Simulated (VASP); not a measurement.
A run of VASP 6.6.1 is set up as follows.

The input INCAR:

```
PREC = Accurate ; ENCUT = 520
EDIFF = 1E-7 ; ISMEAR = 0
SIGMA = 0.1 ; LREAL = F
LASPH = T ; NELM = 120
ALGO = Normal ; ISIF = 3
LWAVE = F ; LCHARG = F
GGA = PE ; IBRION = 2
NSW = 60 ; EDIFFG = -0.005
POTIM = 0.3 ; KPAR = 4
```

File KPOINTS:

```
Automatic mesh
0
Gamma
  8 5 5
```

Contents of POSCAR:

```
SiB                                     
1.0
    3.4467642090      0.0000000000     -0.0011719245
    0.0000000000      5.8010014702      0.0000000000
   -1.4457575436      0.0000000000      4.7151872424
  Si              B             
     4     4
Direct
     0.6809650683903545    0.4629208924207135    0.4288065355500916
     0.2405665341149233    0.4986210086780814    0.9193541315668222
     0.3190349316096455    0.9629208924207134    0.5711934644499084
     0.7594334658850768    0.9986210086780813    0.0806458684331779
     0.7799264537779215    0.1273471332706304    0.4902765931232105
     0.1447365804897287    0.1437940056305795    0.8790334536942112
     0.2200735462220786    0.6273471332706303    0.5097234068767896
     0.8552634195102713    0.6437940056305795    0.1209665463057890
```

Potentials or basis: VASP PAW PBE potentials, release 64 (Si, B).

Command:

```bash
$ cat potpaw_PBE.64/Si/POTCAR potpaw_PBE.64/B/POTCAR > POTCAR
$ mpirun -np 4 vasp_std > vasp.out
```

Q: What does it give for the relaxed volume?

A: 11.78 Å³/atom.

Q: Estimate the band gap on the k mesh.

A: None (metal or under the smearing width).

Q: Predict the space group after relaxing (to 0.05 Å).

A: P2_1 (No. 4).

Forces in eV/Å, atoms in the order of the input:
```
Si  -0.004  0.000  0.000
Si  -0.001  0.000  0.001
Si   0.004  0.000  0.000
Si   0.001  0.000 -0.001
B   -0.002 -0.001  0.003
B   -0.003  0.001  0.001
B    0.002 -0.001 -0.003
B    0.003  0.001 -0.001
```

The PBE cell relaxation behind this (8 atoms in its input) took 55 s (wall time) on 4 MPI ranks of Intel Xeon Platinum 8488C (Sapphire Rapids). The host was shared with other jobs, which can slow a run.
